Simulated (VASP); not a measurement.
```
GeSe
1.0
   11.36859     0.00000     0.00000
    0.00000     3.82506     0.00000
    0.00000     0.00000     4.71100
Ge Se
4 4
Direct
  0.12910   0.25000   0.11900
  0.87090   0.75000   0.88100
  0.37090   0.75000   0.61900
  0.62910   0.25000   0.38100
  0.84928   0.25000   0.51547
  0.15072   0.75000   0.48453
  0.65072   0.75000   0.01547
  0.34928   0.25000   0.98453
```

Computed with PBE GGA, VASP's PBE PAW potentials (set 64) (plane waves; VASP). Numerical set-up: 300 eV cut-off, 1×3×3 Γ-centred mesh, Gaussian smearing of 0.010 eV, potentials Ge_d Se.

At this cut-off the stress carries a Pulay error, which pulls relaxed volumes low.

Q: Give the stress tensor in GPa (positive for a compressed cell).

A: 
```
 0.19   0.00   0.00
 0.00   1.98   0.00
 0.00   0.00  -1.37
```
The pressure is its mean diagonal, 0.26 GPa.

The structure comes from a computed database's GeSe entry; how it stands against other phases isn't given here. The cell was not relaxed at this level. The k-mesh is coarse (spacing up to 0.55 per Å, 2π included), so the numbers may not be converged in it.
